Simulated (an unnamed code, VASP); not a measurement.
# Cross-check of InS (InS monolayer) between VASP and the unnamed code

Wanted: the spread between two codes on one cell, functional and k mesh.

Calculated with the unnamed code; plane waves, with VASP 6.6.1 beside it; band structure at PBE with D3(BJ), band structure at PBE with D3(BJ), spin-orbit coupling and single point at PBE with D3(BJ).

### Step 1. The starting structure

The cell holds 4 atoms: 2 In and 2 S. Cell: a = 3.893 Å, b = 3.893 Å, c = 22.000 Å, α = 90.0°, β = 90.0°, γ = 120.0°. Vacuum lies along c.

### Step 2. VASP: band structure, PBE with D3(BJ)

The same path points are solved in both programs, so levels can be compared one by one.

Lines of VASP's logs that name or quote its potential files are left out.

Contents of INCAR:

```
SYSTEM = InS
PREC = Normal
ENCUT = 350
EDIFF = 1E-06
NELM = 120
ISMEAR = 0
SIGMA = 0.03
LREAL = .FALSE.
ALGO = Fast
GGA = PE
IVDW = 12
NBANDS = 15
LORBIT = 11
LWAVE = .FALSE.
LCHARG = .TRUE.
IDIPOL = 3
LDIPOL = .TRUE.
DIPOL = 0.5 0.5 0.5
LVHAR = .TRUE.
LVACPOTAV = .TRUE.
NEDOS = 1500
LELF = .TRUE.
```

Contents of POSCAR:

```
InS
1.0
    3.8931376929      0.0000000000      0.0000000000
   -1.9465688465      3.3715561425      0.0000000000
    0.0000000000      0.0000000000     22.0000000000
In S
2 2
Direct
    0.3333333333      0.6666666667      0.4365808122
    0.3333333333      0.6666666667      0.5634191878
    0.6666666667      0.3333333333      0.3818024353
    0.6666666667      0.3333333333      0.6181975647
```

Contents of KPOINTS:

```
Automatic mesh
0
Gamma
9 9 1
0 0 0
```

Contents of KPOINTS_OPT:

```
Line mode
14
Line-mode
Reciprocal
  0.00000000   0.00000000   0.00000000 GAMMA
  0.50000000   0.00000000   0.00000000 M

  0.50000000   0.00000000   0.00000000 M
  0.33333333   0.33333333   0.00000000 K

  0.33333333   0.33333333   0.00000000 K
  0.00000000   0.00000000   0.00000000 GAMMA
```

Potentials, in the order of the species: In and S (PBE family, release 64).

Started as:

```console
$ mpirun -np 4 vasp_std
```

Numbers of over 12 decimals in the logs are rounded to 6 here.

The program printed:

```text
[banner, memory and clock lines left out]
running    4 mpi-ranks, on    1 nodes
 distrk:  each k-point on    4 cores,    1 groups
 distr:  one band on    1 cores,    4 groups

 POSCAR found type information on POSCAR InS
 POSCAR found :  2 types and       4 ions
 LDA part: xc-table for (Slater+PW92), standard interpolation
|                                                                             |
|           W    W    AA    RRRRR   N    N  II  N    N   GGGG   !!!           |
|           W    W   A  A   R    R  NN   N  II  NN   N  G    G  !!!           |
|           W    W  A    A  R    R  N N  N  II  N N  N  G       !!!           |
|           W WW W  AAAAAA  RRRRR   N  N N  II  N  N N  G  GGG   !            |
|           WW  WW  A    A  R   R   N   NN  II  N   NN  G    G                |
|           W    W  A    A  R    R  N    N  II  N    N   GGGG   !!!           |
|                                                                             |
|     The number of bands has been changed from the values supplied in        |
|     The orbitals not found in the WAVECAR file will be initialized with     |
|     random numbers, which is usually adequate. For correlated               |
|     calculations, however, you should redo the groundstate calculation.     |
|     I found NBANDS = 15. Now, NBANDS = 16.                                  |
|                                                                             |

 POSCAR, INCAR and KPOINTS ok, starting setup
 FFT: planning ... GRIDC
 FFT: planning ... GRID_SOFT
 FFT: planning ... GRID
 WAVECAR not read
 entering main loop
       N       E                     dE             d eps       ncg     rms          rms(c)
DAV:   1     0.104498996373E+03    0.10450E+03   -0.46381E+03   384   0.585E+02
DAV:   2    -0.120706888328E+01   -0.10571E+03   -0.99753E+02   552   0.126E+02
DAV:   3    -0.158741826666E+02   -0.14667E+02   -0.14502E+02   520   0.553E+01
DAV:   4    -0.162849798329E+02   -0.41080E+00   -0.40978E+00   528   0.115E+01
DAV:   5    -0.162959035251E+02   -0.10924E-01   -0.10923E-01   544   0.186E+00    0.885E+00
RMM:   6    -0.154872923291E+02    0.80861E+00   -0.11697E+00   425   0.427E+00    0.578E+00
RMM:   7    -0.154434721668E+02    0.43820E-01   -0.53545E-01   440   0.299E+00    0.206E+00
RMM:   8    -0.154224046658E+02    0.21068E-01   -0.81134E-02   428   0.142E+00    0.208E-01
RMM:   9    -0.154208783468E+02    0.15263E-02   -0.81748E-03   481   0.563E-01    0.183E-01
RMM:  10    -0.154210851124E+02   -0.20677E-03   -0.16279E-03   517   0.241E-01    0.121E-01
RMM:  11    -0.154212426801E+02   -0.15757E-03   -0.31907E-04   471   0.120E-01    0.561E-02
RMM:  12    -0.154212657403E+02   -0.23060E-04   -0.12931E-04   502   0.737E-02    0.281E-02
RMM:  13    -0.154213159380E+02   -0.50198E-04   -0.63628E-05   524   0.436E-02    0.123E-02
RMM:  14    -0.154213471663E+02   -0.31228E-04   -0.95329E-06   466   0.192E-02    0.720E-03
RMM:  15    -0.154213877371E+02   -0.40571E-04   -0.54393E-06   440   0.120E-02    0.603E-03
RMM:  16    -0.154214132846E+02   -0.25548E-04   -0.31757E-06   428   0.708E-03    0.661E-03
RMM:  17    -0.154214188201E+02   -0.55355E-05   -0.87273E-07   375   0.465E-03    0.132E-03
RMM:  18    -0.154214218703E+02   -0.30502E-05   -0.21352E-07   309   0.243E-03    0.746E-04
RMM:  19    -0.154214287659E+02   -0.68956E-05   -0.26823E-07   307   0.197E-03    0.553E-04
RMM:  20    -0.154214303025E+02   -0.15366E-05   -0.53799E-08   221   0.125E-03    0.619E-04
RMM:  21    -0.154214326644E+02   -0.23619E-05   -0.17000E-07   282   0.155E-03    0.248E-04
RMM:  22    -0.154214326981E+02   -0.33697E-07   -0.10849E-08   178   0.106E-03
|                                                                             |
|           W    W    AA    RRRRR   N    N  II  N    N   GGGG   !!!           |
|           W    W   A  A   R    R  NN   N  II  NN   N  G    G  !!!           |
|           W    W  A    A  R    R  N N  N  II  N N  N  G       !!!           |
|           W WW W  AAAAAA  RRRRR   N  N N  II  N  N N  G  GGG   !            |
|           WW  WW  A    A  R   R   N   NN  II  N   NN  G    G                |
|           W    W  A    A  R    R  N    N  II  N    N   GGGG   !!!           |
|                                                                             |
|     Did not find any points to average over, which means that no vacuum     |
|     field-free region was found. Please increase the size of  your cell     |
|     in the dimension of the dipole correction to obtain accurate            |
|     workfunction values.                                                    |
|                                                                             |

   1 F= -.16252610E+02 E0= -.16252610E+02  d E =-.456873E-11
 Start KPOINTS_OPT (optional k-point list driver)
k-point batch [1-12\42]
       N       E                     dE             ncg
DAV:   1    -0.307706895857E+03   -0.22514E+04      384
DAV:   2    -0.142159745801E+04   -0.11139E+04      600
DAV:   3    -0.158658285067E+04   -0.16499E+03      472
DAV:   4    -0.159078961195E+04   -0.42068E+01      512
DAV:   5    -0.159093133238E+04   -0.14172E+00      544
DAV:   6    -0.159093555455E+04   -0.42222E-02      560
DAV:   7    -0.159093563157E+04   -0.77019E-04      576
DAV:   8    -0.159093563555E+04   -0.39792E-05      448
DAV:   9    -0.159093563576E+04   -0.20708E-06      408
[...]
k-point batch [37-42\42]
       N       E                     dE             ncg
DAV:   1     0.203796818958E+04   -0.51150E+03      192
DAV:   2     0.150881185627E+04   -0.52916E+03      304
DAV:   3     0.142947550798E+04   -0.79336E+02      256
DAV:   4     0.142791040170E+04   -0.15651E+01      240
DAV:   5     0.142785408421E+04   -0.56317E-01      304
DAV:   6     0.142785263466E+04   -0.14496E-02      248
DAV:   7     0.142785254146E+04   -0.93190E-04      320
DAV:   8     0.142785253949E+04   -0.19746E-05      208
DAV:   9     0.142785253938E+04   -0.10834E-06      232
```

OUTCAR, selected parts (step 2):

```text
ion  position               nearest neighbor table
   1  0.333  0.667  0.437-   3 2.55   3 2.55   3 2.55   2 2.79
   2  0.333  0.667  0.563-   4 2.55   4 2.55   4 2.55   1 2.79
   3  0.667  0.333  0.382-   1 2.55   1 2.55   1 2.55
   4  0.667  0.333  0.618-   2 2.55   2 2.55   2 2.55

  LATTYP: Found a hexagonal cell.
 ALAT       =     3.8931376929
 C/A-ratio  =     5.6509688933

 Subroutine GETGRP returns: Found 12 space group operations
 (whereof 12 operations were pure point group operations)

The static configuration has the point symmetry D_3h.

 Found     12 irreducible k-points:

   k-points           NKPTS =     12   k-points in BZ     NKDIM =     12   number of bands    NBANDS=     16

   dimension x,y,z NGX =    18 NGY =   18 NGZ =  108
   dimension x,y,z NGXF=    36 NGYF=   36 NGZF=  216

   ENCUT  =  350.0 eV  25.72 Ry    5.07 a.u.   5.94  5.94 33.56*2*pi/ulx,y,z

   NELECT =      18.0000    total number of electrons

 k-points in reciprocal lattice and weights: Automatic mesh
   0.00000000  0.00000000  0.00000000       0.012
   0.11111111 -0.00000000  0.00000000       0.074
   0.22222222  0.00000000  0.00000000       0.074
   0.33333333 -0.00000000  0.00000000       0.074
   0.44444444  0.00000000  0.00000000       0.074
   0.11111111  0.11111111  0.00000000       0.074
   0.22222222  0.11111111  0.00000000       0.148
   0.33333333  0.11111111  0.00000000       0.148
   0.44444444  0.11111111  0.00000000       0.074
   0.22222222  0.22222222  0.00000000       0.074
   0.33333333  0.22222222  0.00000000       0.148
   0.33333333  0.33333333  0.00000000       0.025

 dipolmoment           0.000000      0.000000      0.000000 electrons x Angstroem

 average (electrostatic) potential at core
       1 -44.8042       2 -44.8042       3 -93.6159       4 -93.6159

 E-fermi :  -2.9903

 k-point     1 :       0.0000    0.0000    0.0000
  band No.  band energies     occupation
    ...
      5      -3.8304      2.00000
      6      -3.8304      2.00000
      7      -3.7704      2.00000
      8      -3.7704      2.00000
      9      -3.2058      2.00000
     10      -1.2700      0.00000
     11       0.1644      0.00000
     12       2.4873      0.00000
     13       2.4873      0.00000
     14       2.9154      0.00000
    ...

 k-point     2 :       0.1111   -0.0000    0.0000
  band No.  band energies     occupation
    ...
      5      -4.4100      2.00000
      6      -4.3071      2.00000
      7      -3.9644      2.00000
      8      -3.8899      2.00000
      9      -3.1439      2.00000
     10      -0.7795      0.00000
     11       0.6936      0.00000
     12       1.8095      0.00000
     13       2.5826      0.00000
     14       2.9536      0.00000
    ...

 k-point     3 :       0.2222    0.0000    0.0000
  band No.  band energies     occupation
    ...
      5      -5.3533      2.00000
      6      -4.8825      2.00000
      7      -4.2749      2.00000
      8      -4.1688      2.00000
      9      -3.1426      2.00000
     10      -0.1888      0.00000
     11       0.3991      0.00000
     12       1.9293      0.00000
     13       2.2462      0.00000
     14       2.7006      0.00000
    ...

 Edisp (eV)   -0.83118

  Total      -0.02209    -0.02209     0.05163     0.00000    -0.00000    -0.00000
  in kB      -0.12258    -0.12258     0.28646     0.00000    -0.00000    -0.00000
  external pressure =        0.01 kB  Pullay stress =        0.00 kB

  energy-cutoff  :      350.00
  volume of cell :      288.77
      direct lattice vectors                 reciprocal lattice vectors
     3.893137693  0.000000000  0.000000000     0.256862222  0.148299473  0.000000000
    -1.946568846  3.371556142  0.000000000     0.000000000  0.296598947  0.000000000
     0.000000000  0.000000000 22.000000000     0.000000000  0.000000000  0.045454545

 POSITION                                       TOTAL-FORCE (eV/Angst)
 -----------------------------------------------------------------------------------
     -0.00000      2.24770      9.60478        -0.000000      0.000000      0.001831
     -0.00000      2.24770     12.39522        -0.000000      0.000000     -0.001831
      1.94657      1.12385      8.39965         0.000000      0.000000     -0.013714
      1.94657      1.12385     13.60035         0.000000     -0.000000      0.013714
 -----------------------------------------------------------------------------------
    total drift:                                0.000005     -0.000003      0.000000

  FREE ENERGIE OF THE ION-ELECTRON SYSTEM (eV)
  ---------------------------------------------------
  free  energy   TOTEN  =       -16.2526098749 eV

  energy  without entropy=      -16.2526098749  energy(sigma->0) =      -16.25260987

 vacuum level on the upper side and lower side of the slab         3.316         3.316

 total charge
# of ion       s       p       d       tot
------------------------------------------
    1        1.194   1.295   0.209   2.699
    2        1.194   1.295   0.209   2.699
    3        1.354   2.342   0.000   3.696
    4        1.354   2.342   0.000   3.696
--------------------------------------------------
tot          5.097   7.274   0.419  12.789

[... 3 further parts left out ...]
```

The data set In keeps the semicore shell frozen, which is cheaper and a little less accurate.

(Continued in part 2 of 3.)

[Lines on the potential files, build, host, timing and source positions are cut from VASP's logs without a mark.]

[Logs are printed without paths, hosts, clocks, repeated set-up lines and the standing remarks that a program may print on its own settings, such as how far it seeks lower states.]

[Hosts, paths, dates, database ids (printed as entryN), source tags and the programs' standing remarks are cut or masked in the printed files.]
